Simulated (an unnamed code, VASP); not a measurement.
## TiC (TiC strained to the junction's net): VASP beside the unnamed code

Aim: how closely do two programs agree when they are given the same cell, functional and k mesh? The cell is generated by rule, not measured, and may not be a known phase. The structure shown is the end of the unnamed-code relaxation below.

Method: plane waves, with VASP 6.6.1 beside it; PBE with D3(BJ), in the unnamed code.

## (1) Starting point

The structure is trigonal, space group R-3m (No. 166). The conventional cell has a = 3.120 Å, b = 3.120 Å, c = 7.306 Å, α = 90.00°, β = 90.00°, γ = 120.00°. Ti has 6 C at 2.17 Å nearest. Nearest to C lie 6 Ti at 2.17 Å. Farther neighbours are not listed.

Structure file:

```cif
data_structure
_symmetry_space_group_name_H-M 'R-3m:H'
_symmetry_Int_Tables_number 166
_cell_length_a 3.1200
_cell_length_b 3.1200
_cell_length_c 7.3062
_cell_angle_alpha 90.000
_cell_angle_beta 90.000
_cell_angle_gamma 120.000
_cell_volume 61.59
loop_
_atom_site_label
_atom_site_type_symbol
_atom_site_symmetry_multiplicity
_atom_site_Wyckoff_symbol
_atom_site_fract_x
_atom_site_fract_y
_atom_site_fract_z
_atom_site_occupancy
Ti1 Ti 3 a 0.00000 0.00000 0.00000 1
C1 C 3 b 0.33333 0.66667 0.16667 1
```

## (2) the unnamed code: relaxation, PBE with D3(BJ)

The unnamed code runs on its default PAW (the set named soft_2) files.

This run makes the geometry at which the two programs are then compared.

File input.yaml:

```yaml
crystal:
  lattice:
    - [3.12, 0.0, 0.0]
    - [-1.56, 2.7019992598, 0.0]
    - [0.0, 0.0, 7.3999403963]
  atoms:
    - { symbol: Ti, position: [0.0, 0.0, 0.0] }
    - { symbol: C, position: [0.3333333333, 0.6666666667, 0.1666666667] }
    - { symbol: Ti, position: [0.6666666667, 0.3333333333, 0.3333333333] }
    - { symbol: C, position: [0.0, 0.0, 0.5] }
    - { symbol: Ti, position: [0.3333333333, 0.6666666667, 0.6666666667] }
    - { symbol: C, position: [0.6666666667, 0.3333333333, 0.8333333333] }
kpoints:
  mp_grid: { grid: [12, 12, 4] }
scf:
  occupations: { method: fermi_dirac, width: 0.1 }
  max_iter: 150
hamiltonian:
  xc: pbe
  dispersion: d3bj
relax:
  f_tol: 0.01
  max_steps: 40
  cell: { fix: [a, b, angles] }
```

Launch:

```
$ dft run input.yaml --threads 4 --pin off --max-ram 10240MiB --backend cpu --events-out ev --progress --plain --runs-dir out
```

Numbers of over 12 decimals in the logs are rounded to 6 here.

Log:

```text
Engine: dft, aarch64-unknown-linux-gnu
Pseudopotentials: kind: paw
Pseudopotential: Ti, paw, valence charge 12, recommended cutoff 420 eV (normal), Ti.paw
Pseudopotential: C, paw, valence charge 4, recommended cutoff 420 eV (normal), C.paw
Functional definition: PBE
  parameter kappa = 0.804
  parameter beta = 0.066725
  exchange = pbe_x(kappa = kappa, mu = beta*pi^2/3)
  correlation = pbe_c(beta = beta)
Crystal: 6 atoms, lattice volume = 62.383 Å³
Basis set: ecut = 420 eV, 1237 PW (Γ), exchange–correlation on 48×48×100 points (8 copies of the dense FFT grid, shifted against one another)
Bands: 30, of which v1, the nominal top of the filled ones, is band 24 counted from 1 (23 counted from 0)
Symmetry: 36 space group operations
Space group: R-3m (ITA 166), of the structure as read, at distance tolerance 4.0e-5 Å
k-points: 69 of 576
Non-local potential: Ti, projectors of the file, l = 0: 3, l = 1: 2, l = 2: 3, l = 3: 1
Non-local potential: C, projectors of the file, l = 0: 2, l = 1: 2, l = 2: 1
PAW form: soft (Blöchl's): semilocal exchange-correlation on the pseudo side does not see the compensation charge
PAW one-centre angular grid: Ti, 590 points (default); XC on 64 Gauss nodes
PAW one-centre angular grid: C, 110 points (default); XC on 64 Gauss nodes
Initial density: superposition of atomic densities (neutral atoms: chi_scale 0, normalization atom), corrected by the library's trained network
Initial wavefunctions: pseudopotential atomic-orbital guess
Functional: x = pbe(κ = 0.804, μ = 0.219515), c = pbe(β = 0.066725)
SCF iter   1: F=—  HF=-8259.375350 eV  |F-HF|=—  |Δ(HF+E_count)|=         —  Δρ=3.73e-3  dr2=5.76e-3  ethr=1.77e-3  ⟨swp⟩=4.0  Hψ=7757  notcnv=0
preconditioner: auto → Kerker (q_TF=auto, 2.612 Å⁻¹)  [metal: Δε(μ)=0.029 eV  Ē_g=6.639 eV  σ=0.100 eV  W_gap=0.07  n_scr=24 (ndim 8)  ℏωp=23.0 eV  f_vac=0.000  D(μ)=0.94/eV (n_scr^D=2)]
SCF iter   2: F=—  HF=-8259.374207 eV  |F-HF|=—  |Δ(HF+E_count)|=   1.14e-3  Δρ=1.79e-3  dr2=8.91e-4  ethr=1.20e-5  ⟨swp⟩=2.3  Hψ=3215  notcnv=0
SCF iter   3: F=—  HF=-8259.374248 eV  |F-HF|=—  |Δ(HF+E_count)|=   4.05e-5  Δρ=1.00e-3  dr2=2.90e-4  ethr=1.86e-6  ⟨swp⟩=2.1  Hψ=2495  notcnv=0
SCF iter   4: F=—  HF=-8259.374258 eV  |F-HF|=—  |Δ(HF+E_count)|=   1.06e-5  Δρ=1.26e-4  dr2=8.01e-6  ethr=6.04e-7  ⟨swp⟩=2.3  Hψ=2672  notcnv=0
SCF iter   5: F=—  HF=-8259.374245 eV  |F-HF|=—  |Δ(HF+E_count)|=   1.35e-5  Δρ=2.44e-5  dr2=2.13e-7  ethr=1.67e-8  ⟨swp⟩=2.0  Hψ=2899  notcnv=0
SCF iter   6: F=-8259.374245 eV  HF=-8259.374245 eV  |F-HF|=1.13e-9  |Δ(HF+E_count)|=   4.74e-9  Δρ=7.71e-6  dr2=2.48e-8  ethr=2.08e-10  ⟨swp⟩=4.0  Hψ=6201  notcnv=0
SCF 1 converged in 6 iterations: F = -8259.374245 eV  dr2 = 2.48e-8
  greatest PAW one-centre occupation: 0.999 electrons in one spin orbital (limit 2), on the Ti atom at site 4 (counted from 0), in its partial waves of l = 0
relax step   1: F+E_penalty+E_count = -8259.37424472 eV  Δ(F+E_penalty+E_count) = +0.000e0 eV  max|allowed force component| = 8.095e-26 eV/Å  Δτ_max = 0.0000 Å  P = -12.236 GPa  Ω = 62.383 Å³  fix = [a, b, alpha, beta, gamma]  reactions: a -15.626, b -15.626 GPa  (6 SCF iters, dr2 threshold 1.00e-7 eV, accepted)
[...]
relax step   3: F+E_penalty+E_count = -8259.38895813 eV  Δ(F+E_penalty+E_count) = -8.645e-4 eV  max|allowed force component| = 1.309e-25 eV/Å  Δτ_max = 0.0000 Å  P = -9.439 GPa  Ω = 61.603 Å³  energy of the carried Pulay correction = +1.283e-3 eV  fix = [a, b, alpha, beta, gamma]  reactions: a -14.145, b -14.145 GPa  (5 SCF iters, dr2 threshold 6.00e-7 eV, accepted)
[...]
relax step   4: F+E_penalty+E_count = -8259.38782986 eV  Δ(F+E_penalty+E_count) = +1.128e-3 eV  max|allowed force component| = 3.062e-26 eV/Å  Δτ_max = 0.0000 Å  P = -9.461 GPa  Ω = 61.603 Å³  fix = [a, b, alpha, beta, gamma]  reactions: a -14.156, b -14.156 GPa  stress off target by 7.20e-2 GPa on what of the cell is left free  SCF on the basis re-selected at this cell (its energy is not comparable with the rows above)  (5 SCF iters)
[...]
relax step   5: F+E_penalty+E_count = -8259.38784890 eV  Δ(F+E_penalty+E_count) = -1.904e-5 eV  max|allowed force component| = 1.949e-26 eV/Å  Δτ_max = 0.0000 Å  P = -9.424 GPa  Ω = 61.593 Å³  energy of the carried Pulay correction = +1.675e-5 eV  fix = [a, b, alpha, beta, gamma]  reactions: a -14.136, b -14.136 GPa  (4 SCF iters, dr2 threshold 1.30e-8 eV, accepted)
[...]
relax step   6: F+E_penalty+E_count = -8259.38781692 eV  Δ(F+E_penalty+E_count) = +3.199e-5 eV  max|allowed force component| = 2.428e-26 eV/Å  Δτ_max = 0.0000 Å  P = -9.424 GPa  Ω = 61.593 Å³  fix = [a, b, alpha, beta, gamma]  reactions: a -14.136, b -14.136 GPa  stress off target by 5.93e-4 GPa on what of the cell is left free  SCF on the basis re-selected at this cell (its energy is not comparable with the rows above)  (4 SCF iters)
basis re-selected at this cell: Δ(F+E_penalty+E_count) = +3.199e-5 eV, ΔP = -0.000 GPa vs the last step (what re-selecting the basis moved, of the pressure what is left beyond the Pulay correction that the steps carried, after the strain that the cell walked since its last selection, with what the two solves' SCF thresholds leave and, on support functions, any second-order correction that the steps lacked; it is no m [...]
SCF converged after 4 iterations
Free energy (F): -8259.387817 eV
Harris-Foulkes:  -8259.387817 eV  (|F-HF|=5.46e-12)
Internal energy: -8259.356942 eV  (E = F + TS)
E sigma→0 (E₀):  -8259.372380 eV
Entropy (-TS):   -0.030875 eV (-5.146 meV/atom)
Fermi energy:    14.554047 eV
--- Per-component energies (eV) ---
  E_band       = -341.277141
  E_kinetic    = 1084.994605
  E_local      = -2345.149129  (includes V_loc(G=0)·N_el)
  E_nonlocal   = 95.838495
  E_hartree    = 949.963302
  E_xc         = -441.651041
  E_vxc        = -551.485066  (∫ρ·V_xc dr)
  E_paw        = -3435.524496  (= ΣΔE_a)
  E_vpaw       = -525.403023  (= ΣTr[D̂ρ^β])
  E_aug_tail   = 0.000466  (compensation charges beyond the density's cutoff)
  E_ewald      = -4165.184860
  E_disp       = -2.644285  (pairwise vdW)
  E_smearing   = -0.030875  (= −TS)
  E_closure    = -0.000000  (closes the sum)
  Σ components = -8259.387817   (vs F -8259.387817, Δ=0.00e0)
--- Forces (eV/Å), atoms counted from 1 ---
  atom   1  Ti     0.00000000     0.00000000     0.00000000
  atom   2  C     -0.00000000     0.00000000     0.00000000
  atom   3  Ti    -0.00000000     0.00000000     0.00000000
  atom   4  C     -0.00000000     0.00000000     0.00000000
  atom   5  Ti    -0.00000000     0.00000000     0.00000000
  atom   6  C     -0.00000000    -0.00000000    -0.00000000
  max |Σ_I F_I| component: 6.69e-27 eV/Å
--- Stress (GPa, compression-positive) ---
      -14.135597      -0.000000       0.000000
       -0.000000     -14.135597      -0.000000
        0.000000      -0.000000      -0.000593
  P = ⅓ Tr σ = -9.4239 GPa (-94.239 kbar)
--- Relaxed structure (4 steps of the walk, 4 accepted, 2 SCFs on fresh bases) ---
  F+E_penalty+E_count = -8259.38781692 eV   max|allowed force component| = 2.428e-26 eV/Å   (the final SCF, on the basis selected at the relaxed cell)
  cell:  # Å, volume = 61.5930 Å³
    - [3.120000, 0, 0]
    - [-1.560000, 2.701999, 0]
    - [0, 0, 7.306194]
  atoms:
    - { symbol: Ti, position: [0, 0, 0] }
    - { symbol: C, position: [0.333333, 0.666667, 0.166667] }
    - { symbol: Ti, position: [0.666667, 0.333333, 0.333333] }
    - { symbol: C, position: [0, 0, 0.500000] }
    - { symbol: Ti, position: [0.333333, 0.666667, 0.666667] }
    - { symbol: C, position: [0.666667, 0.333333, 0.833333] }
```

Elapsed: 9.3 s, on 4 threads of Arm Neoverse V1, shared host; peak memory 0.44 GiB.

## (3) VASP: single point, PBE with D3(BJ)

The same cell, functional, mesh and smearing now go to VASP, with its own data sets.

Lines of VASP's logs that name or quote its potential files are left out.

File INCAR:

```
SYSTEM = TiC
PREC = Accurate
ENCUT = 600
EDIFF = 1E-06
NELM = 120
ISMEAR = -1
SIGMA = 0.1
LREAL = .FALSE.
ALGO = Normal
GGA = PE
IVDW = 12
NBANDS = 30
LASPH = .TRUE.
LORBIT = 11
LWAVE = .FALSE.
LCHARG = .FALSE.
ISIF = 2
GGA_COMPAT = .FALSE.
KPAR = 2
```

File POSCAR:

```
TiC
1.0
    3.1200000000      0.0000000000      0.0000000000
   -1.5600000000      2.7019992598      0.0000000000
    0.0000000000      0.0000000000      7.3061940795
Ti C
3 3
Direct
    0.0000000000      0.0000000000      0.0000000000
    0.6666666667      0.3333333333      0.3333333333
    0.3333333333      0.6666666667      0.6666666667
    0.3333333333      0.6666666667      0.1666666667
    0.0000000000      0.0000000000      0.5000000000
    0.6666666667      0.3333333333      0.8333333333
```

File KPOINTS:

```
Automatic mesh
0
Gamma
12 12 4
0 0 0
```

Potentials, in the order of the species: Ti_sv and C (PBE family, release 64).

Launch:

```
$ mpirun -np 2 vasp_std
```

Log:

```text
[banner, memory and clock lines left out]
running    2 mpi-ranks, on    1 nodes
 distrk:  each k-point on    1 cores,    2 groups
 distr:  one band on    1 cores,    1 groups

 POSCAR found type information on POSCAR TiC
 POSCAR found :  2 types and       6 ions
 LDA part: xc-table for (Slater+PW92), standard interpolation
 POSCAR, INCAR and KPOINTS ok, starting setup
 FFT: planning ... GRIDC
 FFT: planning ... GRID_SOFT
 FFT: planning ... GRID
 WAVECAR not read
 entering main loop
       N       E                     dE             d eps       ncg     rms          rms(c)
DAV:   1     0.625655731870E+03    0.62566E+03   -0.25829E+04  4140   0.215E+03
DAV:   2     0.241631240488E+02   -0.60149E+03   -0.58447E+03  4146   0.603E+02
DAV:   3    -0.664941857828E+02   -0.90657E+02   -0.87243E+02  7114   0.189E+02
DAV:   4    -0.726858765052E+02   -0.61917E+01   -0.61711E+01  6134   0.477E+01
DAV:   5    -0.729396485008E+02   -0.25377E+00   -0.25367E+00  6136   0.879E+00    0.313E+01
DAV:   6    -0.577505119697E+02    0.15189E+02   -0.14712E+02  5852   0.846E+01    0.116E+01
DAV:   7    -0.560982587313E+02    0.16523E+01   -0.22468E+01  5762   0.320E+01    0.712E+00
DAV:   8    -0.560677123162E+02    0.30546E-01   -0.17757E+00  5616   0.110E+01    0.157E+00
DAV:   9    -0.560533632306E+02    0.14349E-01   -0.26844E-01  6076   0.419E+00    0.858E-01
DAV:  10    -0.560623367077E+02   -0.89735E-02   -0.65468E-02  5506   0.258E+00    0.697E-01
DAV:  11    -0.560589267242E+02    0.34100E-02   -0.23444E-02  5446   0.149E+00    0.542E-02
DAV:  12    -0.560590051589E+02   -0.78435E-04   -0.14274E-03  6292   0.258E-01    0.785E-02
DAV:  13    -0.560589461661E+02    0.58993E-04   -0.33696E-04  5906   0.133E-01    0.196E-02
DAV:  14    -0.560589481930E+02   -0.20269E-05   -0.20752E-05  5808   0.343E-02    0.105E-02
DAV:  15    -0.560589457154E+02    0.24776E-05   -0.17207E-05  5430   0.263E-02    0.562E-03
DAV:  16    -0.560589456682E+02    0.47212E-07   -0.13735E-06  3242   0.109E-02
   1 F= -.58702554E+02 E0= -.58687073E+02  d E =-.309619E-01
```

OUTCAR, selected parts (step 3):

```text
ion  position               nearest neighbor table
   1  0.000  0.000  0.000-   4 2.17   6 2.17   4 2.17   6 2.17   6 2.17   4 2.17
   2  0.667  0.333  0.333-   4 2.17   4 2.17   5 2.17   4 2.17   5 2.17   5 2.17
   3  0.333  0.667  0.667-   6 2.17   6 2.17   5 2.17   6 2.17   5 2.17   5 2.17
   4  0.333  0.667  0.167-   2 2.17   2 2.17   1 2.17   2 2.17   1 2.17   1 2.17
   5  0.000  0.000  0.500-   2 2.17   3 2.17   3 2.17   2 2.17   2 2.17   3 2.17
   6  0.667  0.333  0.833-   3 2.17   3 2.17   1 2.17   3 2.17   1 2.17   1 2.17

  LATTYP: Found a hexagonal cell.
 ALAT       =     3.1200000000
 C/A-ratio  =     2.3417288716

 Subroutine GETGRP returns: Found 12 space group operations
 (whereof 12 operations were pure point group operations)

The static configuration has the point symmetry D_3d.

 Found     69 irreducible k-points:

   k-points           NKPTS =     69   k-points in BZ     NKDIM =     69   number of bands    NBANDS=     30

   dimension x,y,z NGX =    28 NGY =   28 NGZ =   60
   dimension x,y,z NGXF=    56 NGYF=   56 NGZF=  120

   ENCUT  =  600.0 eV  44.10 Ry    6.64 a.u.   6.23  6.23 14.59*2*pi/ulx,y,z

   NELECT =      48.0000    total number of electrons

 k-points in reciprocal lattice and weights: Automatic mesh
   0.00000000  0.00000000  0.00000000       0.002
   0.08333333 -0.00000000  0.00000000       0.010
   0.16666667  0.00000000  0.00000000       0.010
   0.25000000 -0.00000000  0.00000000       0.010
   0.33333333 -0.00000000  0.00000000       0.010
   0.41666667 -0.00000000  0.00000000       0.010
   0.50000000 -0.00000000  0.00000000       0.005
   0.08333333  0.08333333  0.00000000       0.010
   0.16666667  0.08333333  0.00000000       0.021
[...]
0.33333333  0.25000000  0.50000000       0.021
   0.33333333  0.33333333  0.50000000       0.003

 average (electrostatic) potential at core
       1 -71.3373       2 -71.3373       3 -71.3373       4 -44.5596       5 -44.5596
       6 -44.5596

 E-fermi :   9.3279

 k-point     1 :       0.0000    0.0000    0.0000
  band No.  band energies     occupation
    ...
     17       5.3630      2.00000
     18       6.7437      2.00000
     19       6.7437      2.00000
     20       6.7437      2.00000
     21       6.7437      2.00000
     22       9.8282      0.01335
     23       9.8282      0.01335
     24      10.2568      0.00018
     25      10.8376      0.00000
     26      10.8376      0.00000
    ...

 k-point     2 :       0.0833   -0.0000    0.0000
  band No.  band energies     occupation
    ...
     18       6.6346      2.00000
     19       6.6728      2.00000
     20       6.8807      2.00000
     21       6.9612      2.00000
     22       9.2461      1.38771
     23       9.4512      0.45120
     24       9.6769      0.05920
     25      10.3021      0.00012
     26      10.5573      0.00001
     27      11.1309      0.00000
    ...

 k-point     3 :       0.1667    0.0000    0.0000
  band No.  band energies     occupation
    ...
     20       6.8370      2.00000
     21       7.3087      2.00000
     22       8.0354      2.00000
     23       8.6838      1.99681
     24       8.7112      1.99581
     25      10.4065      0.00004
     26      10.5574      0.00001
     27      10.7674      0.00000
     28      11.2510      0.00000
     29      11.8198      0.00000
    ...

 Edisp (eV)   -2.64361

  Total      -5.37372    -5.37372     0.03685     0.00000     0.00000     0.00000
  in kB    -139.78298  -139.78298     0.95861     0.00000     0.00000     0.00000
  external pressure =      -92.87 kB  Pullay stress =        0.00 kB

  energy-cutoff  :      600.00
  volume of cell :       61.59
      direct lattice vectors                 reciprocal lattice vectors
     3.120000000  0.000000000  0.000000000     0.320512821  0.185048163  0.000000000
    -1.560000000  2.701999260  0.000000000     0.000000000  0.370096326  0.000000000
     0.000000000  0.000000000  7.306194079     0.000000000  0.000000000  0.136870166

 POSITION                                       TOTAL-FORCE (eV/Angst)
 -----------------------------------------------------------------------------------
      0.00000      0.00000      0.00000         0.000000      0.000000      0.000000
      1.56000      0.90067      2.43540        -0.000000     -0.000000     -0.000000
     -0.00000      1.80133      4.87080        -0.000000      0.000000      0.000000
     -0.00000      1.80133      1.21770         0.000000      0.000000      0.000000
      0.00000      0.00000      3.65310         0.000000      0.000000      0.000000
      1.56000      0.90067      6.08850         0.000000      0.000000     -0.000000
 -----------------------------------------------------------------------------------
    total drift:                               -0.000000      0.000000      0.000000

  FREE ENERGIE OF THE ION-ELECTRON SYSTEM (eV)
  ---------------------------------------------------
  free  energy   TOTEN  =       -58.7025537594 eV

  energy  without entropy=      -58.6715918202  energy(sigma->0) =      -58.68707279

 total charge
# of ion       s       p       d       tot
------------------------------------------
    1        2.196   6.240   1.941  10.377
    2        2.196   6.240   1.941  10.377
    3        2.196   6.240   1.941  10.377
    4        0.894   1.497   0.000   2.390
    5        0.894   1.497   0.000   2.390
    6        0.894   1.497   0.000   2.390
--------------------------------------------------
tot          9.270  23.212   5.822  38.303

[... 3 further parts left out ...]
```

The run ends at a pressure of -9.29 GPa.

## (4) Comparison

Known differences besides the potentials themselves: the cutoff is 420 eV in the unnamed code and 600 eV in VASP; the unnamed code's pressure holds a Pulay correction, VASP's none. Total energies have different zeros and are not compared.

Compared:

```tsv
quantity	unnamed code	VASP	difference
pressure (GPa)	-9.42	-9.29	-0.14
```

## (5) What came out

```json
{"difference in pressure (single point, PBE with D3(BJ))": "-0.14 GPa"}
```

In words: The difference in pressure is -0.14 GPa (single point, PBE with D3(BJ)), within the 1 GPa picked in this series as the mark of a large difference. How closely two codes agree says nothing of how well the functional describes the real material.

[Lines on the potential files, build, host, timing and source positions are cut from VASP's logs without a mark.]

[Logs are printed without paths, hosts, clocks, repeated set-up lines and the standing remarks that a program may print on its own settings, such as how far it seeks lower states.]

[Hosts, paths, dates, database ids (printed as entryN), source tags and the programs' standing remarks are cut or masked in the printed files.]

[VASP runs that did not converge can be left out without a line of their own.]
